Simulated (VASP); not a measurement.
Input:

```xyz
1
Lattice="0.0000 1.7598 1.7598 1.7598 0.0000 1.7598 1.7598 1.7598 0.0000" Properties=species:S:1:pos:R:3 pbc="T T T"
Cu     0.0000     0.0000     0.0000
```

Method: LDA (Ceperley-Alder, Perdew-Zunger), VASP's LDA PAW potentials (set 64) (plane waves; VASP). Run with 480 eV cut-off, 22×22×22 Γ-centred mesh, first-order Methfessel-Paxton smearing of 0.10 eV, potentials Cu.

Each row applies one change to this cell, which was relaxed at other settings and keeps the small stress of the first row; at a fixed cut-off the stress holds a Pulay part, so it need not integrate to ΔE exactly. Stress is in GPa, positive when the cell is compressed.

```csv
change,ΔE (meV/atom),σxx,σyy,σzz,"largest shear component, with its sign (GPa)",largest force (eV/Å)
none,0.0,0.32,0.32,0.32,0.00,0.000
uniaxial strain of +0.5 % along z,0.0,-0.48,-0.48,-0.85,0.00,0.000
uniaxial strain of -0.5 % along z,0.5,1.16,1.16,1.51,0.00,0.000
uniaxial strain of +1.0 % along z,0.3,-1.26,-1.26,-1.97,0.00,0.000
uniaxial strain of -1.0 % along z,1.3,2.06,2.06,2.72,0.00,0.000
uniaxial strain of +1.5 % along z,1.0,-2.03,-2.03,-3.04,0.00,0.000
uniaxial strain of -1.5 % along z,2.6,2.98,2.98,3.95,0.00,0.000
uniaxial strain of +2.0 % along z,?,?,?,?,?,?
uniaxial strain of -2.0 % along z,4.3,3.90,3.90,5.26,0.00,0.000
uniaxial strain of +2.5 % along z,3.5,-3.47,-3.47,-5.10,0.00,0.000
uniaxial strain of -2.5 % along z,?,?,?,?,?,?
uniaxial strain of +3.0 % along z,5.2,-4.14,-4.14,-6.13,0.00,0.000
uniaxial strain of -3.0 % along z,9.1,5.81,5.81,8.02,0.00,0.000
```

Q: What belongs in the gaps?

A: 
- uniaxial strain of +2.0 % along z, ΔE (meV/atom): 2.1
- uniaxial strain of +2.0 % along z, σxx: -2.77
- uniaxial strain of +2.0 % along z, σyy: -2.77
- uniaxial strain of +2.0 % along z, σzz: -4.07
- uniaxial strain of +2.0 % along z, largest shear component, with its sign (GPa): 0.00
- uniaxial strain of +2.0 % along z, largest force (eV/Å): 0.000
- uniaxial strain of -2.5 % along z, ΔE (meV/atom): 6.5
- uniaxial strain of -2.5 % along z, σxx: 4.84
- uniaxial strain of -2.5 % along z, σyy: 4.84
- uniaxial strain of -2.5 % along z, σzz: 6.63
- uniaxial strain of -2.5 % along z, largest shear component, with its sign (GPa): 0.00
- uniaxial strain of -2.5 % along z, largest force (eV/Å): 0.000

Failed runs are left out, and for metals the shear rows, which the mesh's noise covers.

The compound is Cu in the fcc structure.
